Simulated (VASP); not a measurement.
Given:

```
CELL_PARAMETERS angstrom
      1.57070    -2.72052     0.00000
      1.57070     2.72052     0.00000
      0.00000     0.00000     3.49139
ATOMIC_POSITIONS crystal
  Hf 0.00000 0.00000 0.00000
  B  0.33333 0.66667 0.50000
  B  0.66667 0.33333 0.50000
```

All values below come from PBE GGA, VASP's PBE PAW potentials (set 64) (plane waves; VASP). Numerical set-up: 600 eV cut-off, 18×18×14 Γ-centred mesh, first-order Methfessel-Paxton smearing of 0.10 eV, potentials Hf_pv B.

Each row applies one change to this cell, which was relaxed at other settings and keeps the small stress of the first row; at a fixed cut-off the stress holds a Pulay part, so it need not integrate to ΔE exactly. Stress is in GPa, positive when the cell is compressed.

```json
[
 {"change": "none", "ΔE (meV/atom)": "0.0", "σxx": "0.29", "σyy": "0.29", "σzz": "-0.70", "largest shear component, with its sign (GPa)": "0.00", "largest force (eV/Å)": "0.000"},
 {"change": "biaxial strain of +0.5 % in the xy plane", "ΔE (meV/atom)": "0.8", "σxx": "-2.98", "σyy": "-2.98", "σzz": "-1.90", "largest shear component, with its sign (GPa)": "0.00", "largest force (eV/Å)": "0.000"},
 {"change": "biaxial strain of -0.5 % in the xy plane", "ΔE (meV/atom)": "1.3", "σxx": "3.69", "σyy": "3.69", "σzz": "0.56", "largest shear component, with its sign (GPa)": "0.00", "largest force (eV/Å)": "0.000"},
 {"change": "biaxial strain of +1.0 % in the xy plane", "ΔE (meV/atom)": "3.6", "σxx": "-6.10", "σyy": "-6.10", "σzz": "-3.03", "largest shear component, with its sign (GPa)": "0.00", "largest force (eV/Å)": "0.000"},
 {"change": "biaxial strain of -1.0 % in the xy plane", "ΔE (meV/atom)": "4.7", "σxx": "7.25", "σyy": "7.25", "σzz": "1.89", "largest shear component, with its sign (GPa)": "0.00", "largest force (eV/Å)": "0.000"},
 {"change": "biaxial strain of +1.5 % in the xy plane", "ΔE (meV/atom)": "(withheld)", "σxx": "(withheld)", "σyy": "(withheld)", "σzz": "(withheld)", "largest shear component, with its sign (GPa)": "(withheld)", "largest force (eV/Å)": "(withheld)"},
 {"change": "biaxial strain of -1.5 % in the xy plane", "ΔE (meV/atom)": "10.3", "σxx": "10.97", "σyy": "10.97", "σzz": "3.29", "largest shear component, with its sign (GPa)": "0.00", "largest force (eV/Å)": "0.000"},
 {"change": "biaxial strain of +2.0 % in the xy plane", "ΔE (meV/atom)": "14.9", "σxx": "-11.94", "σyy": "-11.94", "σzz": "-5.15", "largest shear component, with its sign (GPa)": "0.00", "largest force (eV/Å)": "0.000"},
 {"change": "biaxial strain of -2.0 % in the xy plane", "ΔE (meV/atom)": "18.2", "σxx": "14.84", "σyy": "14.84", "σzz": "4.77", "largest shear component, with its sign (GPa)": "0.00", "largest force (eV/Å)": "0.000"},
 {"change": "biaxial strain of +2.5 % in the xy plane", "ΔE (meV/atom)": "23.3", "σxx": "-14.65", "σyy": "-14.65", "σzz": "-6.15", "largest shear component, with its sign (GPa)": "0.00", "largest force (eV/Å)": "0.000"},
 {"change": "biaxial strain of -2.5 % in the xy plane", "ΔE (meV/atom)": "28.5", "σxx": "18.86", "σyy": "18.86", "σzz": "6.35", "largest shear component, with its sign (GPa)": "0.00", "largest force (eV/Å)": "0.000"},
 {"change": "biaxial strain of +3.0 % in the xy plane", "ΔE (meV/atom)": "(withheld)", "σxx": "(withheld)", "σyy": "(withheld)", "σzz": "(withheld)", "largest shear component, with its sign (GPa)": "(withheld)", "largest force (eV/Å)": "(withheld)"},
 {"change": "biaxial strain of -3.0 % in the xy plane", "ΔE (meV/atom)": "41.2", "σxx": "23.06", "σyy": "23.06", "σzz": "8.01", "largest shear component, with its sign (GPa)": "0.00", "largest force (eV/Å)": "0.000"}
]
```

Complete the blanks.

- biaxial strain of +1.5 % in the xy plane, ΔE (meV/atom): 8.3
- biaxial strain of +1.5 % in the xy plane, σxx: -9.09
- biaxial strain of +1.5 % in the xy plane, σyy: -9.09
- biaxial strain of +1.5 % in the xy plane, σzz: -4.12
- biaxial strain of +1.5 % in the xy plane, largest shear component, with its sign (GPa): 0.00
- biaxial strain of +1.5 % in the xy plane, largest force (eV/Å): 0.000
- biaxial strain of +3.0 % in the xy plane, ΔE (meV/atom): 33.5
- biaxial strain of +3.0 % in the xy plane, σxx: -17.24
- biaxial strain of +3.0 % in the xy plane, σyy: -17.24
- biaxial strain of +3.0 % in the xy plane, σzz: -7.11
- biaxial strain of +3.0 % in the xy plane, largest shear component, with its sign (GPa): 0.00
- biaxial strain of +3.0 % in the xy plane, largest force (eV/Å): 0.000

Failed runs are left out, and for metals the shear rows, which the mesh's noise covers.

The compound is HfB2 in the AlB2 type structure.
